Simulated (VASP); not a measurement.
A convergence study with VASP on BN (wurtzite): one setting is varied, all else stays as given below, so the limit is that of these other settings. ε∞ is the independent-particle value.

```yaml
crystal:
  lattice:
    - [1.27500, -2.20837, 0.00000]
    - [1.27500, 2.20837, 0.00000]
    - [0.00000, 0.00000, 4.22000]
  atoms:
    - { symbol: B, position: [0.66667, 0.33333, 0.50000] }
    - { symbol: B, position: [0.33333, 0.66667, 0.00000] }
    - { symbol: N, position: [0.66667, 0.33333, 0.87500] }
    - { symbol: N, position: [0.33333, 0.66667, 0.37500] }
```

The numbers are results of PBE GGA, VASP's PBE PAW potentials (set 64) (plane waves; VASP), not measurements. The tightest run used: 700 eV cut-off, 8×8×4 Γ-centred mesh, Gaussian smearing of 0.050 eV, potentials B N.

| setting | mean ε∞ | bands |
|---|---|---|
| NBANDS = 9 | 2.18 | 9 |
| NBANDS = 10 | 3.02 | 10 |
| NBANDS = 12 | 3.93 | 12 |
| NBANDS = 16 | 4.47 | 16 |

**Question.** These are the cheaper rows. Estimate the results at NBANDS = 136, and how far the last row shown lies from them.

**Answer.** 
| quantity | tightest run | last row shown is off by |
|---|---|---|
| mean ε∞ | 4.72 | -0.26 |

The compound is BN in the wurtzite structure, a metastable high-pressure form. The cell was not relaxed at this level.
